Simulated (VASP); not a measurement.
A convergence study with VASP on C (diamond): a few settings are varied, all else stays as given below, so the limit is that of these other settings. The cell's lengths are 1 % over those of the tabulated start and one atom is moved, so it is off equilibrium.

```yaml
crystal:
  lattice:
    - [0.00000, 1.80133, 1.80133]
    - [1.80133, 0.00000, 1.80133]
    - [1.80133, 1.80133, 0.00000]
  atoms:
    - { symbol: C, position: [0.00000, 0.00000, 0.00000] }
    - { symbol: C, position: [0.23318, 0.26682, 0.26682] }
```

Level of theory: PBE GGA, VASP's PBE PAW potentials (set 64) (plane waves; VASP). The last row used: ADDGRID = .TRUE., 600 eV cut-off, 14×14×14 Γ-centred mesh, Gaussian smearing of 0.050 eV, potentials C.

Gaps are read on the run's mesh, which can miss a band edge.

```tsv
setting	E (eV/atom)	pressure (GPa)	largest force (eV/Å)	gap on the mesh (eV)	plane waves
ADDGRID = unset, ENCUT = 300, PREC = Low	-9.1230	-32.11	2.256	3.030	150
ADDGRID = unset, ENCUT = 300, PREC = Normal	-9.1227	-32.12	2.254	3.029	150
ADDGRID = .TRUE., ENCUT = 300, PREC = Normal	-9.1227	-32.12	2.254	3.029	150
ADDGRID = .TRUE., ENCUT = 300, PREC = Accurate	-9.1220	-32.11	2.254	3.029	150
ADDGRID = unset, ENCUT = 400, PREC = Low	-9.0621	-13.14	2.104	3.060	222
ADDGRID = unset, ENCUT = 400, PREC = Normal	-9.0618	-13.15	2.102	3.060	222
ADDGRID = .TRUE., ENCUT = 400, PREC = Normal	-9.0618	-13.15	2.102	3.060	222
ADDGRID = .TRUE., ENCUT = 400, PREC = Accurate	___	___	2.104	___	222
ADDGRID = unset, ENCUT = 500, PREC = Low	___	___	___	3.090	307
ADDGRID = unset, ENCUT = 500, PREC = Normal	-9.0566	-8.89	2.108	3.090	307
ADDGRID = .TRUE., ENCUT = 500, PREC = Normal	-9.0566	-8.89	2.108	3.090	307
ADDGRID = .TRUE., ENCUT = 500, PREC = Accurate	-9.0566	-8.91	2.108	3.090	307
ADDGRID = unset, ENCUT = 600, PREC = Low	-9.0589	-9.60	2.111	3.091	399
ADDGRID = unset, ENCUT = 600, PREC = Normal	-9.0586	-9.62	2.109	3.091	399
ADDGRID = .TRUE., ENCUT = 600, PREC = Normal	-9.0586	-9.62	2.109	3.091	399
ADDGRID = .TRUE., ENCUT = 600, PREC = Accurate	-9.0586	-9.61	2.109	3.091	399
```

Problem. Some entries are withheld; supply them.

Solution. 
- ADDGRID = .TRUE., ENCUT = 400, PREC = Accurate, E (eV/atom): -9.0600
- ADDGRID = .TRUE., ENCUT = 400, PREC = Accurate, pressure (GPa): -13.24
- ADDGRID = .TRUE., ENCUT = 400, PREC = Accurate, gap on the mesh (eV): 3.059
- ADDGRID = unset, ENCUT = 500, PREC = Low, E (eV/atom): -9.0569
- ADDGRID = unset, ENCUT = 500, PREC = Low, pressure (GPa): -8.87
- ADDGRID = unset, ENCUT = 500, PREC = Low, largest force (eV/Å): 2.110

Left out are rungs that failed or repeat a setting and relaxations that didn't move; long series are thinned to 24 rows.

The compound is C in the diamond structure. The cell was not relaxed at this level, it is distorted from the ideal structure.
